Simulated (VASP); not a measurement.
# Sr2VWO6 (Fm-3m) in VASP: single point with PBEsol

Aim: the single point of Sr2VWO6 with PBEsol.

All numbers are computed with VASP 6.6.1; they aren't measurements. Logs are shortened: lines on timing, memory, paths and dates and some standing lists are left out, and cuts for length are marked.

## (1) The crystal as given

The structure is cubic, space group Fm-3m (No. 225). Conventional cell: a = 7.868 Å, b = 7.868 Å, c = 7.868 Å, α = 90.00°, β = 90.00°, γ = 90.00°. Around V (site symmetry m-3m) lie 6 O at 1.77 Å. W (site symmetry m-3m) is surrounded by 6 O at 2.16 Å. O (site symmetry 4mm) has 1 V at 1.77 Å as nearest neighbours. Sr (site symmetry -43m) has 12 O at 2.79 Å as nearest neighbours.

The cell was built by a generator and needn't be a form met in nature.

## (2) Single point, PBEsol

The input, INCAR:

```
SYSTEM = Sr2VWO6
  PREC = Accurate
  ENCUT = 520
  EDIFF = 1E-7
  ISMEAR = -1
  SIGMA = 0.1
  LREAL = .False.
  LASPH = .True.
  NELM = 100
  ALGO = Fast
  ISIF = 2
  LWAVE = .False.
  LCHARG = .False.
  GGA = PS
  NBANDS = 52
```

The input, KPOINTS:

```
regular mesh
0
Gamma
  8 8 8
  0 0 0
```

The input, POSCAR:

```
Sr2VWO6
1.0
    0.0000000000      3.9341917700      3.9341917700
    3.9341917700      0.0000000000      3.9341917700
    3.9341917700      3.9341917700      0.0000000000
V W O Sr
1 1 6 2
Direct
    0.5000000000      0.5000000000      0.5000000000
    0.0000000000      0.0000000000      0.0000000000
    0.7250000000      0.2750000000      0.2750000000
    0.2750000000      0.7250000000      0.2750000000
    0.2750000000      0.7250000000      0.7250000000
    0.7250000000      0.2750000000      0.7250000000
    0.2750000000      0.2750000000      0.7250000000
    0.7250000000      0.7250000000      0.2750000000
    0.2500000000      0.2500000000      0.2500000000
    0.7500000000      0.7500000000      0.7500000000
```

Potentials or basis: VASP PAW PBE potentials, release 64 (V_sv, W_sv, O, Sr_sv).

Run with:

```console
$ cat potpaw_PBE.64/V_sv/POTCAR potpaw_PBE.64/W_sv/POTCAR potpaw_PBE.64/O/POTCAR potpaw_PBE.64/Sr_sv/POTCAR > POTCAR
$ mpirun -np 1 vasp_std > vasp.out
```

OUTCAR:

```text
SYSTEM = Sr2VWO6
   PREC = Accurate
   ENCUT = 520
   EDIFF = 1E-7
   ISMEAR = -1
   LREAL = .False.
   LASPH = .True.
   NELM = 100
   ISIF = 2
   GGA = PS

 ion  position               nearest neighbor table
   1  0.500  0.500  0.500-   3 1.77   4 1.77   5 1.77   6 1.77   7 1.77   8 1.77   9 3.41   9 3.41
                             9 3.41   9 3.41  10 3.41  10 3.41  10 3.41  10 3.41
   2  0.000  0.000  0.000-   3 2.16   4 2.16   5 2.16   6 2.16   7 2.16   8 2.16  10 3.41  10 3.41
                            10 3.41   9 3.41  10 3.41   9 3.41   9 3.41   9 3.41
   3  0.725  0.275  0.275-   1 1.77   2 2.16   9 2.79  10 2.79  10 2.79   9 2.79
   4  0.275  0.725  0.275-   1 1.77   2 2.16   9 2.79  10 2.79  10 2.79   9 2.79
   5  0.275  0.725  0.725-   1 1.77   2 2.16   9 2.79   9 2.79  10 2.79  10 2.79
   6  0.725  0.275  0.725-   1 1.77   2 2.16   9 2.79   9 2.79  10 2.79  10 2.79
   7  0.275  0.275  0.725-   1 1.77   2 2.16   9 2.79  10 2.79  10 2.79   9 2.79
   8  0.725  0.725  0.275-   1 1.77   2 2.16   9 2.79   9 2.79  10 2.79  10 2.79
   9  0.250  0.250  0.250-   5 2.79   6 2.79   7 2.79   4 2.79   5 2.79   8 2.79   3 2.79   6 2.79
                             8 2.79   3 2.79   4 2.79   7 2.79   1 3.41   2 3.41   2 3.41   1 3.41
  10  0.750  0.750  0.750-   4 2.79   5 2.79   7 2.79   3 2.79   6 2.79   7 2.79   3 2.79   4 2.79
                             8 2.79   5 2.79   6 2.79   8 2.79   1 3.41   2 3.41   1 3.41   1 3.41

  LATTYP: Found a face centered cubic cell.
 ALAT       =     7.8683835400

  Lattice vectors:

 A1 = (   0.0000000000,   3.9341917700,   3.9341917700)
 A2 = (   3.9341917700,   0.0000000000,   3.9341917700)
 A3 = (   3.9341917700,   3.9341917700,   0.0000000000)

Analysis of symmetry for initial positions (statically):
=====================================================================
 Subroutine PRICEL returns:
 Original cell was already a primitive cell.

 Routine SETGRP: Setting up the symmetry group for a
 face centered cubic supercell.

 Subroutine GETGRP returns: Found 48 space group operations
 (whereof 48 operations were pure point group operations)
 out of a pool of 48 trial point group operations.

The static configuration has the point symmetry O_h .

Analysis of symmetry for dynamics (positions and initial velocities):
=====================================================================
 Subroutine PRICEL returns:
 Original cell was already a primitive cell.

 Routine SETGRP: Setting up the symmetry group for a
 face centered cubic supercell.

 Subroutine GETGRP returns: Found 48 space group operations
 (whereof 48 operations were pure point group operations)
 out of a pool of 48 trial point group operations.

The dynamic configuration has the point symmetry O_h .

 Subroutine INISYM returns: Found 48 space group operations
 (whereof 48 operations are pure point group operations),
 and found     1 'primitive' translations

----------------------------------------------------------------------------------------

                                     Primitive cell

  volume of cell :     121.7858

  direct lattice vectors                    reciprocal lattice vectors
     0.000000000  3.934191770  3.934191770    -0.127090907  0.127090907  0.127090907
     3.934191770  0.000000000  3.934191770     0.127090907 -0.127090907  0.127090907
     3.934191770  3.934191770  0.000000000     0.127090907  0.127090907 -0.127090907

  length of vectors
     5.563787358  5.563787358  5.563787358     0.220127908  0.220127908  0.220127908

  position of ions in fractional coordinates (direct lattice)
     0.500000000  0.500000000  0.500000000
     0.000000000  0.000000000  0.000000000
     0.725000000  0.275000000  0.275000000
     0.275000000  0.725000000  0.275000000
     0.275000000  0.725000000  0.725000000
     0.725000000  0.275000000  0.725000000
     0.275000000  0.275000000  0.725000000
     0.725000000  0.725000000  0.275000000
     0.250000000  0.250000000  0.250000000
     0.750000000  0.750000000  0.750000000

  ion indices of the primitive-cell ions
   primitive index   ion index
                 1           1
                 2           2
                 3           3
                 4           4
                 5           5
                 6           6
                 7           7
                 8           8
                 9           9
                10          10

----------------------------------------------------------------------------------------

 KPOINTS: regular mesh

Automatic generation of k-mesh.
 Grid dimensions read from file:
 generate k-points for:    8    8    8

 Generating k-lattice:

  Cartesian coordinates                     Fractional coordinates (reciprocal lattice)
    -0.015886363  0.015886363  0.015886363     0.125000000  0.000000000  0.000000000
     0.015886363 -0.015886363  0.015886363     0.000000000  0.125000000  0.000000000
     0.015886363  0.015886363 -0.015886363     0.000000000  0.000000000  0.125000000

  Length of vectors
     0.027515988  0.027515988  0.027515988

  Shift w.r.t. Gamma in fractional coordinates (k-lattice)
     0.000000000  0.000000000  0.000000000

 Subroutine IBZKPT returns following result:
 ===========================================

 Found     29 irreducible k-points:

 Following reciprocal coordinates:
            Coordinates               Weight
  0.000000  0.000000  0.000000      1.000000
  0.125000  0.000000  0.000000      8.000000
  0.250000  0.000000  0.000000      8.000000
  0.375000  0.000000  0.000000      8.000000
  0.500000  0.000000  0.000000      4.000000
  0.125000  0.125000  0.000000      6.000000
[... 16 lines left out ...]
  0.500000  0.250000  0.125000     48.000000
 -0.375000  0.250000  0.125000     24.000000
 [... further k-points ...]
   k-points           NKPTS =     29   k-points in BZ     NKDIM =     29   number of bands    NBANDS=     52
   number of dos      NEDOS =    301   number of ions     NIONS =     10
   total plane-waves  NPLWV =  74088
   dimension x,y,z NGX =    42 NGY =   42 NGZ =   42
   dimension x,y,z NGXF=    84 NGYF=   84 NGZF=   84
   ions per type =               1   1   6   2
   NGX,Y,Z   is equivalent  to a cutoff of  12.55, 12.55, 12.55 a.u.
   NGXF,Y,Z  is equivalent  to a cutoff of  25.10, 25.10, 25.10 a.u.
 SYSTEM =  Sr2VWO6
   PREC   = accura    normal or accurate (medium, high low for compatibility)
   ISTART =      0    job   : 0-new  1-cont  2-samecut
   ICHARG =      2    charge: 1-file 2-atom 10-const
   ISPIN  =      1    spin polarized calculation?
   LNONCOLLINEAR =      F non collinear calculations
   LSORBIT =      F    spin-orbit coupling
   LASPH  =      T    aspherical Exc in radial PAW
   ENCUT  =  520.0 eV  38.22 Ry    6.18 a.u.  10.34 10.34 10.34*2*pi/ulx,y,z
   NELM   =    100;   NELMIN=  2; NELMDL= -5     # of ELM steps
   EDIFF  = 0.1E-06   stopping-criterion for ELM
   LREAL  =      F    real-space projection
   EDIFFG = 0.1E-05   stopping-criterion for IOM
   NSW    =      0    number of steps for IOM
   IBRION =     -1    ionic relax: 0-MD 1-quasi-New 2-CG
   NFREE  =      0    steps in history (QN), initial steepest desc. (CG)
   ISIF   =      2    stress and relaxation
   ISYM   =      2    0-nonsym 1-usesym 2-fastsym
   POTIM  = 0.5000    time-step for ionic-motion
   TEBEG  =    0.0;   TEEND  =   0.0 temperature during run
   PSTRESS=    0.0 pullay stress
   NELECT =      83.0000    total number of electrons
   NUPDOWN=      -1.0000    fix difference up-down
   EMIN   =  10.00;   EMAX   =-10.00  energy-range for DOS
   EFERMI =   0.00;   METHOD = LEGACY
   ISMEAR =    -1;   SIGMA  =   0.10  broadening in eV -4-tet -1-fermi 0-gaus
   EFERMI_NEDOS =   21; number of points for ismear=-14 and -15
   IALGO  =     68    algorithm
   IMIX   =      4    mixing-type and parameters
     AMIX     =   0.40;   BMIX     =  1.00
     AMIX_MAG =   1.60;   BMIX_MAG =  1.00
  volume/ion in A,a.u.               =      12.18        82.19
  Fermi-wavevector in a.u.,A,eV,Ry     =   1.440684  2.722498 28.239841  2.075570
  Thomas-Fermi vector in A             =   2.559400
   LORBIT       =      0    0 simple, 1 ext, 2 COOP (PROOUT), +10 PAW based schemes
   GGA     = PS    functional components
   LHFCALC =     F    Hartree Fock is set to
   AEXX    =    0.0000 exact exchange contribution
   IVDW    =     0    specifies the selected vdW correction
   LEPSILON=     F    determine dielectric tensor
   LRPA    =     F    only Hartree local field effects (RPA)
 non-spin polarized calculation
 RMM-DIIS sequential band-by-band and
  energy-cutoff  :      520.00
  volume of cell :      121.79
 maximum number of plane-waves:      3306
 NGX is ok and might be reduce to    42
   NGX = 21   NGY = 21   NGZ = 21

 number of electron      83.0000027 magnetization

 Free energy of the ion-electron system (eV)
  ---------------------------------------------------
  ext. energy  EPLUGINS =         0.00000000
  ---------------------------------------------------
  free energy    TOTEN  =       -82.02308850 eV

  energy without entropy =      -81.89593168  energy(sigma->0) =      -81.95951009

 E-fermi :   6.6028     XC(G=0): -11.6508

 val. band max:        6.6016765295   @ k =  -0.2500   0.2500   0.0000
 cond. band min:       6.6389402380   @ k =  -0.3750   0.2500   0.1250
 fundamental gap:      0.0372637084
 Fermi energy:         6.6027937033

 k-point     1 :       0.0000    0.0000    0.0000
  band No.  band energies     occupation
      1     -69.0979      2.00000
      2     -59.0135      2.00000
      3     -33.2487      2.00000
      4     -33.2487      2.00000
      5     -33.2487      2.00000
      6     -33.1560      2.00000
[... 44 lines left out ...]
     51      10.5890      0.00000
     52      10.5928      0.00000

 k-point     2 :       0.1250    0.0000    0.0000
  band No.  band energies     occupation
      1     -69.0979      2.00000
      2     -59.0135      2.00000
      3     -33.2483      2.00000
      4     -33.2482      2.00000
      5     -33.2482      2.00000
      6     -33.1567      2.00000
[... 44 lines left out ...]
     51      10.7479      0.00000
     52      10.7567      0.00000

 k-point     3 :       0.2500    0.0000    0.0000
  band No.  band energies     occupation
      1     -69.0979      2.00000
      2     -59.0135      2.00000
      3     -33.2472      2.00000
      4     -33.2468      2.00000
      5     -33.2468      2.00000
      6     -33.1584      2.00000
[... 44 lines left out ...]
     51      10.1946      0.00000
     52      11.0884      0.00000
[... 1046 lines left out ...]
 k-point    23 :       0.5000    0.2500    0.1250
  band No.  band energies     occupation
      1     -69.0979      2.00000
      2     -59.0135      2.00000
      3     -33.2493      2.00000
      4     -33.2465      2.00000
      5     -33.2456      2.00000
      6     -33.1597      2.00000
[... 44 lines left out ...]
     51      11.5926      0.00000
     52      11.8946      0.00000

 k-point    24 :      -0.3750    0.2500    0.1250
  band No.  band energies     occupation
      1     -69.0979      2.00000
      2     -59.0135      2.00000
      3     -33.2482      2.00000
      4     -33.2479      2.00000
      5     -33.2450      2.00000
      6     -33.1603      2.00000
[... 44 lines left out ...]
     51      11.5322      0.00000
     52      11.5925      0.00000

 [... further k-points ...]

------------------------ aborting loop because EDIFF is reached ----------------------------------------

  FORCE on cell =-STRESS in cart. coord.  units (eV):
  Direction    XX          YY          ZZ          XY          YZ          ZX
  --------------------------------------------------------------------------------------
  -------------------------------------------------------------------------------------
  Total        0.6062320      0.6062320      0.6062320     -0.0000000     -0.0000000     -0.0000000
  in kB        7.9754068      7.9754068      7.9754068     -0.0000000     -0.0000000     -0.0000000
  external PRESSURE =       7.9754068 kB  Pullay stress =       0.0000000 kB

 VOLUME and BASIS-vectors are now :
 -----------------------------------------------------------------------------
  energy-cutoff  :      520.00
  volume of cell :      121.79
      direct lattice vectors                 reciprocal lattice vectors
     0.000000000  3.934191770  3.934191770    -0.127090907  0.127090907  0.127090907
     3.934191770  0.000000000  3.934191770     0.127090907 -0.127090907  0.127090907
     3.934191770  3.934191770  0.000000000     0.127090907  0.127090907 -0.127090907

 POSITION                                       TOTAL-FORCE (eV/Angst)
 -----------------------------------------------------------------------------------
      3.93419      3.93419      3.93419         0.000000      0.000000      0.000000
      0.00000      0.00000      0.00000         0.000000      0.000000      0.000000
      2.16381      3.93419      3.93419        -6.099755      0.000000      0.000000
      3.93419      2.16381      3.93419         0.000000     -6.099755      0.000000
      5.70458      3.93419      3.93419         6.099755      0.000000      0.000000
      3.93419      5.70458      3.93419         0.000000      6.099755      0.000000
      3.93419      3.93419      2.16381         0.000000      0.000000     -6.099755
      3.93419      3.93419      5.70458         0.000000      0.000000      6.099755
      1.96710      1.96710      1.96710        -0.000000     -0.000000     -0.000000
      5.90129      5.90129      5.90129         0.000000      0.000000     -0.000000
 -----------------------------------------------------------------------------------
    total drift:                               -0.000000      0.000000      0.000000

  FREE ENERGIE OF THE ION-ELECTRON SYSTEM (eV)
  ---------------------------------------------------
  free  energy   TOTEN  =       -82.0230884956 eV

  energy  without entropy=      -81.8959316759  energy(sigma->0) =      -81.95951009
```

It took 31 min on 1 thread of AMD EPYC 7R43 (Zen 3), shared host; peak memory 0.35 GiB.

What came out:

| Quantity | Value |
| --- | --- |
| Free energy | -82.0231 eV |
| Pressure | 0.8 GPa |
| Largest force | 6.100 eV/Å |
| Band gap on the k mesh | none (metal or under the smearing width) |

Forces on the atoms (eV/Å):
```
V    0.000  0.000  0.000
W    0.000  0.000  0.000
O   -6.100  0.000  0.000
O    0.000 -6.100  0.000
O    6.100  0.000  0.000
O    0.000  6.100  0.000
O    0.000  0.000 -6.100
O    0.000  0.000  6.100
Sr   0.000  0.000  0.000
Sr   0.000  0.000  0.000
```

Levels at points of the mesh, in eV from the Fermi level:
```
           k point  band 37  band 38  band 39  band 40  band 41  band 42  band 43  band 44  band 45  band 46
(0.00, 0.00, 0.00)    -3.17    -2.60    -2.60    -2.60    -1.42    -1.42    -1.42     1.76     1.77     1.96
(0.50, 0.00, 0.00)    -3.56    -3.32    -3.32    -3.00     0.14     0.19     0.19     0.74     0.90     0.90
(0.50, 0.50, 0.00)    -4.27    -3.50    -3.50    -2.68    -1.31     0.77     0.77     1.33     1.33     1.72
```

Caveat: the PAW data sets were made with another functional, which shifts forces and pressure a little; an odd number of electrons without spin polarisation forces a metal; a magnetic or distorted state may lie lower; the run has no spin polarisation; semilocal functionals often make such compounds metallic where correlation or magnetic order opens a gap, which also shifts bond lengths.
